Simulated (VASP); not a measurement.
# Al5Ag19 in VASP: a series of runs

The runs below take Al5Ag19 through single point, molecular dynamics, with PBE.

Program: VASP 6.6.1. These are calculated values, not measurements. Logs are shortened: lines on timing, memory, paths and dates and some standing lists are left out, and cuts for length are marked.

## (1) The cell of the first run

The cell holds a disordered packing, 24 atoms: a = 7.434 Å, b = 7.557 Å, c = 7.676 Å, α = 93.73°, β = 91.29°, γ = 93.95°.

## (2) Single point, PBE

Input file INCAR:

```
SYSTEM = Al5Ag19
PREC = Accurate
ENCUT = 400
EDIFF = 1E-6
ISMEAR = -1
SIGMA = 0.1051
LREAL = Auto
LASPH = .TRUE.
NELM = 120
ALGO = Normal
ISIF = 2
LWAVE = .FALSE.
LCHARG = .FALSE.
GGA = PE
NBANDS = 130
ISYM = -1
GGA_COMPAT = .FALSE.
```

Input file KPOINTS:

```
explicit points
1
Reciprocal
  0.25000000   0.25000000   0.25000000 1
```

Input file POSCAR:

```
Al5Ag19
1.0
    7.4289630000     -0.2599610000     -0.0894670000
   -0.2599610000      7.5485870000     -0.2493150000
   -0.0894670000     -0.2493150000      7.6709390000
Ag Al
19 5
Direct
    0.5638347552      0.2443813219      0.1819209530
    0.9530269329      0.8219589584      0.4852129783
    0.5063883621      0.9297603417      0.9568441683
    0.0028956795      0.2109565019      0.6086426561
    0.2097314943      0.6218943730      0.5554811012
    0.2916692455      0.5198877113      0.1823074825
    0.6430577140      0.7234756728      0.2432349914
    0.5517781884      0.6992927525      0.6925671175
    0.8391224998      0.9663087586      0.7956946393
    0.2739257772      0.8671442039      0.2476643830
    0.6812592983      0.0959577876      0.4731558863
    0.5680776671      0.2798984729      0.8154099638
    0.1556475533      0.1254772164      0.0141362970
    0.2792145941      0.9679341385      0.6377520395
    0.8606960878      1.0019644580      0.1845675824
    0.1568716462      0.7325262232      0.9222887330
    0.7954388671      0.4471056543      0.3964576795
    0.8892544227      0.6015044359      0.0346553406
    0.3660585888      0.2798442391      0.4678163299
    0.5516650579      0.5699262669      0.9566957820
    0.8713380290      0.2910117396      0.9646492550
    0.0646759195      0.3076664963      0.2791612908
    0.8904380772      0.5699817042      0.7061320409
    0.2052686166      0.4048671940      0.8344560205
```

Potentials or basis: VASP PAW PBE potentials, release 64 (Ag, Al).

The run is started by

```
cat potpaw_PBE.64/Ag/POTCAR potpaw_PBE.64/Al/POTCAR > POTCAR
mpirun -np 1 vasp_std > vasp.out
```

OUTCAR:

```text
SYSTEM = Al5Ag19
   PREC = Accurate
   ENCUT = 400
   EDIFF = 1E-6
   ISMEAR = -1
   LREAL = Auto
   LASPH = .TRUE.
   NELM = 120
   ISIF = 2
   GGA = PE
   ISYM = -1

 ion  position               nearest neighbor table
   1  0.564  0.244  0.182-  19 2.68  17 2.68  11 2.72  12 2.84   3 2.85  21 2.88  15 2.96   6 3.00
                            20 3.10  13 3.31  10 3.52
   2  0.953  0.822  0.485-   5 2.58  23 2.66   9 2.73  14 2.79  15 2.85   7 2.95  11 3.00  17 3.02
                             4 3.02  10 3.05   8 3.51
   3  0.506  0.930  0.957-   8 2.63  20 2.76   9 2.80   1 2.85  10 2.90  16 2.90  12 2.94   7 2.98
                            14 2.98  13 3.11  15 3.12
   4  0.003  0.211  0.609-  24 2.58  11 2.65   9 2.66  22 2.72  14 2.86  23 2.95  19 2.96  21 2.96
                            17 2.98   2 3.02  13 3.41   5 3.42
   5  0.210  0.622  0.555-   2 2.58  14 2.66  23 2.68   8 2.74  24 2.78  16 2.93  19 2.95   6 3.00
                            10 3.12  22 3.19   4 3.42  17 3.43
   6  0.292  0.520  0.182-  22 2.41  20 2.65  10 2.65  24 2.80  16 2.85   7 2.95  19 3.00   1 3.00
                             5 3.00  13 3.26  18 3.29
   7  0.643  0.723  0.243-  20 2.48  18 2.63  15 2.63  17 2.76   2 2.95   6 2.95   3 2.98  10 3.02
                            11 3.22   8 3.54
   8  0.552  0.699  0.693-  20 2.31   3 2.63   5 2.74  23 2.76   9 2.90  14 3.01  12 3.37  16 3.47
                            17 3.49   2 3.51   7 3.54
   9  0.839  0.966  0.796-   4 2.66  21 2.69   2 2.73   3 2.80   8 2.90  11 2.97  15 2.98  13 2.99
                            23 3.08  12 3.21  16 3.22  18 3.45  14 3.51
  10  0.274  0.867  0.248-   6 2.65  16 2.73   3 2.90  13 2.90   7 3.02  14 3.04   2 3.05   5 3.12
                            15 3.34  19 3.47   1 3.52
  11  0.681  0.096  0.473-   4 2.65  15 2.69   1 2.72  19 2.81  17 2.83   9 2.97   2 3.00  12 3.05
                             7 3.22  14 3.38
  12  0.568  0.280  0.815-  20 2.39  21 2.50   1 2.84  24 2.92   3 2.94  19 3.03  11 3.05   9 3.21
                            14 3.28  23 3.30   8 3.37  18 3.60
  13  0.156  0.125  0.014-  22 2.51  21 2.56  24 2.61  15 2.72  10 2.90   9 2.99  16 3.01   3 3.11
                            14 3.23   6 3.26   1 3.31   4 3.41
  14  0.279  0.968  0.638-   5 2.66   2 2.79  19 2.81   4 2.86   3 2.98   8 3.01  16 3.02  10 3.04
                            13 3.23  12 3.28  11 3.38   9 3.51
  15  0.861  0.002  0.185-   7 2.63  11 2.69  13 2.72  22 2.72  21 2.84   2 2.85   1 2.96   9 2.98
                             3 3.12  18 3.19  10 3.34
  16  0.157  0.733  0.922-  18 2.37  24 2.58  23 2.73  10 2.73   6 2.85   3 2.90   5 2.93  13 3.01
                            14 3.02   9 3.22  20 3.27   8 3.47
  17  0.795  0.447  0.396-  22 2.49  23 2.56   1 2.68   7 2.76  11 2.83   4 2.98   2 3.02  18 3.16
                            19 3.42   5 3.43   8 3.49
  18  0.889  0.602  0.035-  16 2.37  21 2.37  23 2.52  20 2.56   7 2.63  17 3.16  15 3.19  24 3.23
                             6 3.29  22 3.31   9 3.45  12 3.60
  19  0.366  0.280  0.468-  22 2.67   1 2.68  11 2.81  14 2.81   5 2.95   4 2.96   6 3.00  12 3.03
                            24 3.19  17 3.42  10 3.47
  20  0.552  0.570  0.957-   8 2.31  12 2.39   7 2.48  18 2.56   6 2.65   3 2.76  24 2.89   1 3.10
                            23 3.20  16 3.27  21 3.29
  21  0.871  0.291  0.965-  18 2.37  12 2.50  13 2.56   9 2.69  22 2.77  24 2.80  15 2.84   1 2.88
                             4 2.96  23 2.99  20 3.29
  22  0.065  0.308  0.279-   6 2.41  17 2.49  13 2.51  19 2.67   4 2.72  15 2.72  21 2.77   5 3.19
                            18 3.31
  23  0.890  0.570  0.706-  18 2.52  17 2.56   2 2.66   5 2.68  16 2.73   8 2.76  24 2.91   4 2.95
                            21 2.99   9 3.08  20 3.20  12 3.30
  24  0.205  0.405  0.834-  16 2.58   4 2.58  13 2.61   5 2.78  21 2.80   6 2.80  20 2.89  23 2.91
                            12 2.92  19 3.19  18 3.23

IMPORTANT INFORMATION: All symmetrisations will be switched off!
NOSYMM: (Re-)initialisation of all symmetry stuff for point group C_1.

----------------------------------------------------------------------------------------

                                     Primitive cell

  volume of cell :     429.1201

  direct lattice vectors                    reciprocal lattice vectors
     7.428963000 -0.259961000 -0.089467000     0.134793494  0.004699036  0.001724836
    -0.259961000  7.548587000 -0.249315000     0.004699036  0.132781296  0.004370362
    -0.089467000 -0.249315000  7.670939000     0.001724836  0.004370362  0.130524296

  length of vectors
     7.434048380  7.557175622  7.675510892     0.134886404  0.132936276  0.130608832

  position of ions in fractional coordinates (direct lattice)
     0.563834755  0.244381322  0.181920953
     0.953026933  0.821958958  0.485212978
     0.506388362  0.929760342  0.956844168
     0.002895679  0.210956502  0.608642656
     0.209731494  0.621894373  0.555481101
     0.291669246  0.519887711  0.182307483
[... 16 lines left out ...]
     0.890438077  0.569981704  0.706132041
     0.205268617  0.404867194  0.834456020

  ion indices of the primitive-cell ions
   primitive index   ion index
                 1           1
                 2           2
                 3           3
                 4           4
                 5           5
                 6           6
[... 16 lines left out ...]
                23          23
                24          24

----------------------------------------------------------------------------------------

 KPOINTS: explicit points

Read explicit list of k-points.

 Found      1 k-points:

 Following reciprocal coordinates:
            Coordinates               Weight
  0.250000  0.250000  0.250000      1.000000
   k-points           NKPTS =      1   k-points in BZ     NKDIM =      1   number of bands    NBANDS=    130
   number of dos      NEDOS =    301   number of ions     NIONS =     24
   total plane-waves  NPLWV = 120000
   dimension x,y,z NGX =    48 NGY =   50 NGZ =   50
   dimension x,y,z NGXF=    96 NGYF=  100 NGZF=  100
   ions per type =              19   5
   NGX,Y,Z   is equivalent  to a cutoff of  10.73, 11.00, 10.83 a.u.
   NGXF,Y,Z  is equivalent  to a cutoff of  21.47, 22.00, 21.66 a.u.
 SYSTEM =  Al5Ag19
   PREC   = accura    normal or accurate (medium, high low for compatibility)
   ISTART =      0    job   : 0-new  1-cont  2-samecut
   ICHARG =      2    charge: 1-file 2-atom 10-const
   ISPIN  =      1    spin polarized calculation?
   LNONCOLLINEAR =      F non collinear calculations
   LSORBIT =      F    spin-orbit coupling
   LASPH  =      T    aspherical Exc in radial PAW
   ENCUT  =  400.0 eV  29.40 Ry    5.42 a.u.  12.12 12.32 12.52*2*pi/ulx,y,z
   NELM   =    120;   NELMIN=  2; NELMDL= -5     # of ELM steps
   EDIFF  = 0.1E-05   stopping-criterion for ELM
   LREAL  =      T    real-space projection
   EDIFFG = 0.1E-04   stopping-criterion for IOM
   NSW    =      0    number of steps for IOM
   IBRION =     -1    ionic relax: 0-MD 1-quasi-New 2-CG
   NFREE  =      0    steps in history (QN), initial steepest desc. (CG)
   ISIF   =      2    stress and relaxation
   ISYM   =     -1    0-nonsym 1-usesym 2-fastsym
   POTIM  = 0.5000    time-step for ionic-motion
   TEBEG  =    0.0;   TEEND  =   0.0 temperature during run
   PSTRESS=    0.0 pullay stress
   NELECT =     224.0000    total number of electrons
   NUPDOWN=      -1.0000    fix difference up-down
   EMIN   =  10.00;   EMAX   =-10.00  energy-range for DOS
   EFERMI =   0.00;   METHOD = LEGACY
   ISMEAR =    -1;   SIGMA  =   0.11  broadening in eV -4-tet -1-fermi 0-gaus
   EFERMI_NEDOS =   21; number of points for ismear=-14 and -15
   IALGO  =     38    algorithm
   IMIX   =      4    mixing-type and parameters
     AMIX     =   0.40;   BMIX     =  1.00
     AMIX_MAG =   1.60;   BMIX_MAG =  1.00
  volume/ion in A,a.u.               =      17.88       120.66
  Fermi-wavevector in a.u.,A,eV,Ry     =   1.318149  2.490941 23.640358  1.737517
  Thomas-Fermi vector in A             =   2.448140
   LORBIT       =      0    0 simple, 1 ext, 2 COOP (PROOUT), +10 PAW based schemes
   GGA     = PE    functional components
   LHFCALC =     F    Hartree Fock is set to
   AEXX    =    0.0000 exact exchange contribution
   IVDW    =     0    specifies the selected vdW correction
   LEPSILON=     F    determine dielectric tensor
   LRPA    =     F    only Hartree local field effects (RPA)
 non-spin polarized calculation
  energy-cutoff  :      400.00
  volume of cell :      429.12
 maximum number of plane-waves:      7800
 NGX is ok and might be reduce to    48
   NGX = 25   NGY = 25   NGZ = 25

 number of electron     224.0000049 magnetization

 Free energy of the ion-electron system (eV)
  ---------------------------------------------------
  ext. energy  EPLUGINS =         0.00000000
  ---------------------------------------------------
  free energy    TOTEN  =       -66.78664707 eV

  energy without entropy =      -66.68090919  energy(sigma->0) =      -66.73377813

 E-fermi :   7.5405     XC(G=0): -11.4316

 val. band max:        7.2127176226   @ k =   0.2500   0.2500   0.2500
 cond. band min:       7.8611913963   @ k =   0.2500   0.2500   0.2500
 fundamental gap:      0.6484737738
 Fermi energy:         7.5405231436

 k-point     1 :       0.2500    0.2500    0.2500
  band No.  band energies     occupation
      1      -1.0856      2.00000
      2      -0.0741      2.00000
      3       0.1358      2.00000
      4       0.6531      2.00000
      5       0.8384      2.00000
      6       1.0673      2.00000
[... 116 lines left out ...]
    123      11.1805      0.00000
    124      11.2987      0.00000
 [bands above 124 left out]

------------------------ aborting loop because EDIFF is reached ----------------------------------------

  FORCE on cell =-STRESS in cart. coord.  units (eV):
  Direction    XX          YY          ZZ          XY          YZ          ZX
  --------------------------------------------------------------------------------------
  -------------------------------------------------------------------------------------
  Total       18.8094656     19.4434772     14.9428438      3.5289761      0.0267818     -3.2727437
  in kB       70.2276640     72.5948311     55.7911125     13.1759057      0.0999935    -12.2192276
  external PRESSURE =      66.2045359 kB  Pullay stress =       0.0000000 kB

 VOLUME and BASIS-vectors are now :
 -----------------------------------------------------------------------------
  energy-cutoff  :      400.00
  volume of cell :      429.12
      direct lattice vectors                 reciprocal lattice vectors
     7.428963000 -0.259961000 -0.089467000     0.134793494  0.004699036  0.001724836
    -0.259961000  7.548587000 -0.249315000     0.004699036  0.132781296  0.004370362
    -0.089467000 -0.249315000  7.670939000     0.001724836  0.004370362  0.130524296

 POSITION                                       TOTAL-FORCE (eV/Angst)
 -----------------------------------------------------------------------------------
      4.10890      1.65280      1.28413        -0.346676     -0.121797     -1.113591
      6.82291      5.83591      3.43185        -0.838563      0.453400     -0.902695
      3.43463      6.64818      7.06279        -0.348345      0.612249      0.496425
     -0.08778      1.43993      4.61601         0.553158      0.593872     -0.270657
      1.34672      4.50141      4.08725         0.454407     -1.591092     -0.641213
      2.01534      3.80314      1.24276         0.862899     -0.156883      0.105615
[... 16 lines left out ...]
      6.40368      3.89503      5.19493        -0.382694      0.095101     -0.131068
      1.34503      2.79477      6.28176         0.773719     -0.074326     -0.238595
 -----------------------------------------------------------------------------------
    total drift:                               -0.004582      0.001509      0.001591

  FREE ENERGIE OF THE ION-ELECTRON SYSTEM (eV)
  ---------------------------------------------------
  free  energy   TOTEN  =       -66.7866470663 eV

  energy  without entropy=      -66.6809091877  energy(sigma->0) =      -66.73377813
```

Run time: 39 s. Hardware: 1 thread of Intel Xeon 6975P-C (Granite Rapids), shared host; peak memory 0.34 GiB.

What came out:

- Free energy: -66.7866 eV
- Pressure: 6.6 GPa
- Largest force: 3.767 eV/Å

Forces on the atoms (eV/Å):
```
Ag  -0.347 -0.122 -1.114
Ag  -0.839  0.453 -0.903
Ag  -0.348  0.612  0.496
Ag   0.553  0.594 -0.271
Ag   0.454 -1.591 -0.641
Ag   0.863 -0.157  0.106
Ag  -1.075  0.554  1.239
Ag   0.392  0.092 -2.373
Ag  -0.165 -0.546  0.706
Ag  -0.004  0.883  0.641
Ag  -0.649 -0.666  0.645
Ag  -0.680 -1.161 -1.438
Ag   1.290 -0.710 -0.631
Ag   0.347  0.519  0.540
Ag   0.456  0.010 -0.381
Ag   2.652  2.065 -1.701
Ag  -0.479  0.578  0.328
Ag  -1.576 -0.074  2.360
Ag  -0.252  0.430  0.658
Al  -0.460  0.172  1.316
Al  -0.265 -1.300  0.016
Al  -0.259 -0.657  0.769
Al  -0.383  0.095 -0.131
Al   0.774 -0.074 -0.239
```

Stress tensor (GPa, compression positive):
```
 7.02  1.32 -1.22
 1.32  7.26  0.01
-1.22  0.01  5.58
```

Levels at points of the mesh, in eV from the Fermi level:
```
           k point  band 110  band 111  band 112  band 113  band 114  band 115
(0.25, 0.25, 0.25)     -0.64     -0.48     -0.33      0.32      0.48      0.92
```

Caveat: the atoms stand as in a frame of molecular dynamics.

## (3) Single point, PBE

Input file INCAR:

```
ALGO = Normal
EDIFF = 1E-6
ENCUT = 400
GGA = PE
GGA_COMPAT = F
ISIF = 2
ISMEAR = -1
ISYM = -1
LASPH = T
LCHARG = F
LREAL = Auto
LWAVE = F
NBANDS = 130
NELM = 120
PREC = Accurate
SIGMA = 0.1051
```

KPOINTS is that of step 2.

Input file POSCAR:

```
Al5Ag19
1.0
    7.4289630000     -0.2599610000     -0.0894670000
   -0.2599610000      7.5485870000     -0.2493150000
   -0.0894670000     -0.2493150000      7.6709390000
Ag Al
19 5
Direct
    0.5432936462      0.2531482551      0.1899663796
    0.9742112079      0.8107174972      0.4950550105
    0.4950985573      0.9436042637      0.9567276809
    0.0172916560      0.2066795684      0.5867017518
    0.2142076430      0.6097211682      0.5679628202
    0.2936620269      0.5268510125      0.2016566578
    0.6248952658      0.7545099526      0.2485234407
    0.5649466739      0.6952300025      0.6783870074
    0.8299904408      0.9653294577      0.7979955086
    0.2695930275      0.8808053397      0.2538879090
    0.7060855068      0.1127089858      0.4795976598
    0.5652461222      0.2690575990      0.7975683251
    0.1676168303      0.1120846275      0.0081772980
    0.2715486414      0.9818349291      0.6497817044
    0.8677125201      0.9899545550      0.1619103158
    0.1927496269      0.7455304670      0.9213453085
    0.7595956006      0.4541703181      0.4012992689
    0.8727309791      0.6147491275      0.0398622387
    0.3641859596      0.2711076743      0.4634848270
    0.5305045475      0.5641661536      0.9777622707
    0.8627197098      0.2904996036      0.9820630633
    0.0621642481      0.2824346936      0.2917376679
    0.8546185748      0.5506488949      0.7096307492
    0.2150771460      0.3958532716      0.8191371963
```

Potentials or basis: VASP PAW PBE potentials, release 64 (Ag, Al).

The run is started by

```
cat potpaw_PBE.64/Ag/POTCAR potpaw_PBE.64/Al/POTCAR > POTCAR
mpirun -np 1 vasp_std > vasp.out
```

Run time: 39 s. Hardware: 1 thread of Intel Xeon 6975P-C (Granite Rapids), shared host; peak memory 0.34 GiB.

Results (log left out):

```yaml
Free_energy: -67.4132 eV
Pressure: 5.6 GPa
Largest_force: 2.362 eV/Å
```

Forces on the atoms (eV/Å):
```
Ag   0.223 -0.691 -2.248
Ag  -1.846  0.792 -1.110
Ag   0.793  0.326  0.109
Ag   0.509  0.517  1.466
Ag   0.620 -1.239 -0.366
Ag  -0.332 -0.359  0.289
Ag  -0.699 -0.003  1.281
Ag  -0.333  0.161 -0.681
Ag   0.279 -0.180  0.136
Ag  -0.084  0.629  0.828
Ag  -1.596 -1.313 -0.352
Ag  -0.262 -0.134 -0.608
Ag   0.514  0.509 -0.614
Ag   0.706 -0.380  0.473
Ag   0.182  0.244  0.361
Ag  -0.640 -0.617 -0.667
Ag   0.386  1.037 -0.075
Ag   0.592  0.449  0.805
Ag  -0.204  0.349  1.282
Al   0.056  0.166 -0.358
Al   0.139 -0.589 -0.030
Al  -0.210  0.346 -0.864
Al   1.078 -0.063  0.401
Al   0.130  0.046  0.541
```

Stress tensor (GPa, compression positive):
```
 6.83  1.16 -0.05
 1.16  5.19 -0.26
-0.05 -0.26  4.84
```

Levels at points of the mesh, in eV from the Fermi level:
```
           k point  band 108  band 109  band 110  band 111  band 112  band 113  band 114  band 115  band 116  band 117
(0.25, 0.25, 0.25)     -0.84     -0.78     -0.64     -0.51     -0.27      0.28      0.46      0.94      1.66      1.81
```

Caveat: the atoms stand as in a frame of molecular dynamics.

(Part 1 of 2 ends here.)
